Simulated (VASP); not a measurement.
Input:

```yaml
crystal:
  lattice:
    - [0.00000, 2.93903, 2.93903]
    - [2.93903, 0.00000, 2.93903]
    - [2.93903, 2.93903, 0.00000]
  atoms:
    - { symbol: Hg, position: [0.00000, 0.00000, 0.00000] }
    - { symbol: S, position: [0.25000, 0.25000, 0.25000] }
```

The numbers are results of PBE0 hybrid, VASP's PBE PAW potentials (set 64) (plane waves; VASP 6.6.1), not measurements. Numerical set-up: 520 eV cut-off, 6×6×6 Γ-centred mesh, Gaussian smearing of 0.050 eV, potentials Hg S.

### Question
Give the stress tensor in GPa (positive for a compressed cell).

### Answer

```
1.55  0.00  0.00
0.00  1.55  0.00
0.00  0.00  1.55
```
The pressure is its mean diagonal, 1.55 GPa.

The compound is HgS in the zinc blende structure, metacinnabar; cinnabar is the stable form. This cell is one point of a volume scan, at 0.94 of the reference volume. The cell's shape comes from a PBE relaxation.
